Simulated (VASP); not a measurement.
All values below come from PBE GGA, VASP's PBE PAW potentials (set 64) (plane waves; VASP 6.6.1).

A VASP calculation is set up with these files.

### INCAR
```
! general
SYSTEM   =  GdN
PREC     =  Accurate
ENCUT    =  600
LREAL    =  F
LASPH    =  T

! electronic loop
EDIFF    =  1E-7
NELM     =  100
ALGO     =  Normal
LMAXMIX  =  6

! smearing
ISMEAR   =  1
SIGMA    =  0.1

! functional
GGA      =  PE

! ions
IBRION   =  2
NSW      =  40
ISIF     =  3
EDIFFG   =  -0.01
PSTRESS  =  20

! output
LWAVE    =  F
LCHARG   =  F
```

KPOINTS:
```
Automatic mesh
0
Gamma
12 12 12
0 0 0
```

POSCAR:
```
GdN
1.0
  0.0000000000   2.4900000000   2.4900000000
  2.4900000000   0.0000000000   2.4900000000
  2.4900000000   2.4900000000   0.0000000000
Gd N
1 1
Cart
  0.0000000000   0.0000000000   0.0000000000
  2.4900000000   2.4900000000   2.4900000000
```

POTCAR, in this order: Gd_3 N (PBE.64 set). Program: vasp_std.

The resulting files:

### OUTCAR
```
 ion  position               nearest neighbor table
   1  0.000  0.000  0.000-   2 2.49   2 2.49   2 2.49   2 2.49   2 2.49   2 2.49
   2  0.500  0.500  0.500-   1 2.49   1 2.49   1 2.49   1 2.49   1 2.49   1 2.49
  LATTYP: Found a face centered cubic cell.
 ALAT       =     4.9800000000
 Subroutine PRICEL returns:
 Original cell was already a primitive cell.
 Subroutine GETGRP returns: Found 48 space group operations
The static configuration has the point symmetry O_h .
The dynamic configuration has the point symmetry O_h .
 Subroutine INISYM returns: Found 48 space group operations
 Subroutine IBZKPT returns following result:
 Found     72 irreducible k-points:

 Following reciprocal coordinates:
            Coordinates               Weight
  0.000000  0.000000  0.000000      1.000000
  0.083333  0.000000  0.000000      8.000000
  0.166667  0.000000  0.000000      8.000000
  0.250000  0.000000  0.000000      8.000000
  0.333333  0.000000  0.000000      8.000000
  0.416667  0.000000  0.000000      8.000000
  0.500000  0.000000  0.000000      4.000000
  0.083333  0.083333  0.000000      6.000000
  0.166667  0.083333  0.000000     24.000000
...
```

**OSZICAR**
```
       N       E                     dE             d eps       ncg     rms          rms(c)
DAV:   1     0.475031178811E+02    0.47503E+02   -0.74481E+03  1584   0.132E+03
DAV:   2    -0.149348635840E+02   -0.62438E+02   -0.59188E+02  2051   0.253E+02
DAV:   3    -0.184372209290E+02   -0.35024E+01   -0.34470E+01  2140   0.477E+01
DAV:   4    -0.184873512480E+02   -0.50130E-01   -0.50082E-01  2004   0.498E+00
DAV:   5    -0.184881172832E+02   -0.76604E-03   -0.76561E-03  2047   0.521E-01    0.268E+01
DAV:   6    -0.163648618365E+02    0.21233E+01   -0.19191E+01  1894   0.274E+01    0.244E+01
DAV:   7    -0.161693523436E+02    0.19551E+00   -0.14941E+00  1834   0.809E+00    0.170E+01
DAV:   8    -0.161720625711E+02   -0.27102E-02   -0.12919E-01  1761   0.397E+00    0.664E+00
DAV:   9    -0.161664962214E+02    0.55663E-02   -0.16844E-02  1936   0.113E+00    0.518E-01
DAV:  10    -0.161667354287E+02   -0.23921E-03   -0.61859E-04  2207   0.224E-01    0.344E-01
DAV:  11    -0.161667264530E+02    0.89757E-05   -0.13493E-04  1996   0.872E-02    0.197E-02
DAV:  12    -0.161667270493E+02   -0.59626E-06   -0.90699E-06  1956   0.250E-02    0.175E-02
DAV:  13    -0.161667267868E+02    0.26246E-06   -0.24331E-06  2098   0.109E-02    0.378E-03
DAV:  14    -0.161667268818E+02   -0.94990E-07   -0.78792E-08  1260   0.289E-03
   1 F= -.15781295E+02 E0= -.15781311E+02  d E =-.157813E+02
       N       E                     dE             d eps       ncg     rms          rms(c)
DAV:   1    -0.161918017557E+02   -0.25075E-01   -0.84254E-01  1584   0.850E+00    0.220E+00
DAV:   2    -0.161644685231E+02    0.27333E-01   -0.12620E-01  1895   0.256E+00    0.816E-01
DAV:   3    -0.161577375648E+02    0.67310E-02   -0.18017E-02  1952   0.106E+00    0.732E-01
DAV:   4    -0.161553383701E+02    0.23992E-02   -0.91245E-03  1913   0.899E-01    0.267E-01
DAV:   5    -0.161553400404E+02   -0.16703E-05   -0.56710E-04  2167   0.205E-01    0.557E-02
DAV:   6    -0.161553182850E+02    0.21755E-04   -0.68313E-05  1984   0.785E-02    0.103E-02
DAV:   7    -0.161553187535E+02   -0.46843E-06   -0.52764E-06  2108   0.227E-02    0.452E-03
DAV:   8    -0.161553187108E+02    0.42612E-07   -0.17365E-07  1454   0.364E-03
   2 F= -.15780328E+02 E0= -.15780359E+02  d E =0.967519E-03
       N       E                     dE             d eps       ncg     rms          rms(c)
DAV:   1    -0.161749974528E+02   -0.19679E-01   -0.24630E-01  1602   0.458E+00    0.120E+00
DAV:   2    -0.161670453881E+02    0.79521E-02   -0.36532E-02  1889   0.138E+00    0.454E-01
DAV:   3    -0.161651010928E+02    0.19443E-02   -0.52952E-03  1941   0.564E-01    0.397E-01
DAV:   4    -0.161644030031E+02    0.69809E-03   -0.26738E-03  1923   0.478E-01    0.138E-01
DAV:   5    -0.161643865530E+02    0.16450E-04   -0.10874E-04  2054   0.944E-02    0.942E-03
DAV:   6    -0.161643857132E+02    0.83979E-06   -0.52539E-06  1992   0.235E-02    0.533E-03
DAV:   7    -0.161643858207E+02   -0.10748E-06   -0.80632E-07  2283   0.793E-03    0.405E-03
DAV:   8    -0.161643856930E+02    0.12772E-06   -0.16653E-07  1226   0.307E-03    0.825E-04
DAV:   9    -0.161643856895E+02    0.35144E-08   -0.19903E-08  1128   0.175E-03
   3 F= -.15783780E+02 E0= -.15783803E+02  d E =-.248512E-02
```

OUTCAR:
```
------------------------ aborting loop because EDIFF is reached ----------------------------------------
  FORCE on cell =-STRESS in cart. coord.  units (eV):
  Direction    XX          YY          ZZ          XY          YZ          ZX
  --------------------------------------------------------------------------------------
  Total        0.3789141      0.3789141      0.3789141      0.0000000     -0.0000000      0.0000000
  in kB       19.9111245     19.9111245     19.9111245      0.0000000     -0.0000000      0.0000000
  external PRESSURE =      -0.0888755 kB  Pullay stress =      20.0000000 kB
  volume of cell :       30.49
      direct lattice vectors                 reciprocal lattice vectors
     0.000000000  2.479563189  2.479563189    -0.201648420  0.201648420  0.201648420
     2.479563189  0.000000000  2.479563189     0.201648420 -0.201648420  0.201648420
     2.479563189  2.479563189  0.000000000     0.201648420  0.201648420 -0.201648420
 POSITION                                       TOTAL-FORCE (eV/Angst)
 -----------------------------------------------------------------------------------
      0.00000      0.00000      0.00000         0.000000     -0.000000      0.000000
      2.47956      2.47956      2.47956        -0.000000      0.000000     -0.000000
 -----------------------------------------------------------------------------------
    total drift:                                0.000000      0.000000      0.000000
  FREE ENERGIE OF THE ION-ELECTRON SYSTEM (eV)
  ---------------------------------------------------
  free  energy   TOTEN  =       -16.1643856895 eV

  energy  without entropy=      -16.1644526512  energy(sigma->0) =      -16.16440801
  enthalpy is  TOTEN    =       -15.7837802857 eV   P V=        0.3806054038

 reached required accuracy - stopping structural energy minimisation
```
(Selected blocks of OUTCAR.)

CONTCAR:
```
GdN
   1.00000000000000
     0.0000000000000000    2.4795631894215164    2.4795631894215164
     2.4795631894215164    0.0000000000000000    2.4795631894215164
     2.4795631894215164    2.4795631894215164    0.0000000000000000
  Gd              N
     1     1
Direct
     0.0000000000000000    0.0000000000000000    0.0000000000000000
     0.5000000000000000    0.5000000000000000    0.5000000000000000
```

OUTCAR:
```
 val. band max:        4.0116350235   @ k =   0.5000   0.5000   0.0000

 cond. band min:       4.0537079727   @ k =   0.0000   0.0000   0.0000


 Fermi energy:         4.0268938812

 k-point     1 :       0.0000    0.0000    0.0000
  band No.  band energies     occupation
      1     -15.6652      2.00000
      2     -15.6652      2.00000
      3     -15.6652      2.00000
      4      -8.8343      2.00000
      5       4.0537      0.56375
      6       4.0537      0.56375
      7       4.0537      0.56374
      8       7.0683      0.00000
      9       7.0683      0.00000
     10       7.0683      0.00000
     11       7.8534      0.00000

 k-point     2 :       0.0833    0.0000    0.0000
  band No.  band energies     occupation
      1     -15.7738      2.00000
      2     -15.6721      2.00000
      3     -15.6721      2.00000
      4      -8.6927      2.00000
      5       3.5822      2.00000
      6       3.7944      2.00489
      7       3.7944      2.00489
      8       7.1249      0.00000
      9       7.2517      0.00000
     10       7.2517      0.00000
     11       8.2999      0.00000

 k-point     3 :       0.1667    0.0000    0.0000
  band No.  band energies     occupation
      1     -16.0520      2.00000
      2     -15.6907      2.00000
      3     -15.6907      2.00000
      4      -8.3206      2.00000
      5       2.6084      2.00000
      6       3.2216      2.00000
      7       3.2216      2.00000
      8       7.2759      0.00000
      9       7.7526      0.00000
     10       7.7526      0.00000
     11       9.3076      0.00000

 k-point     4 :       0.2500    0.0000    0.0000
  band No.  band energies     occupation
      1     -16.3967      2.00000
      2     -15.7160      2.00000
      3     -15.7160      2.00000
      4      -7.8374      2.00000
      5       1.5914      2.00000
      6       2.6161      2.00000
      7       2.6161      2.00000
      8       7.6400      0.00000
      9       8.5018      0.00000
...
```

The 4f electrons are frozen in the core of the lanthanide potential, so 4f levels, which can set the real gap, and their magnetism are missing.

The compound is GdN in the rock salt structure. This run relaxes it under an external pressure of 2 GPa. Symmetry was kept, so distortions that lower it aren't found.
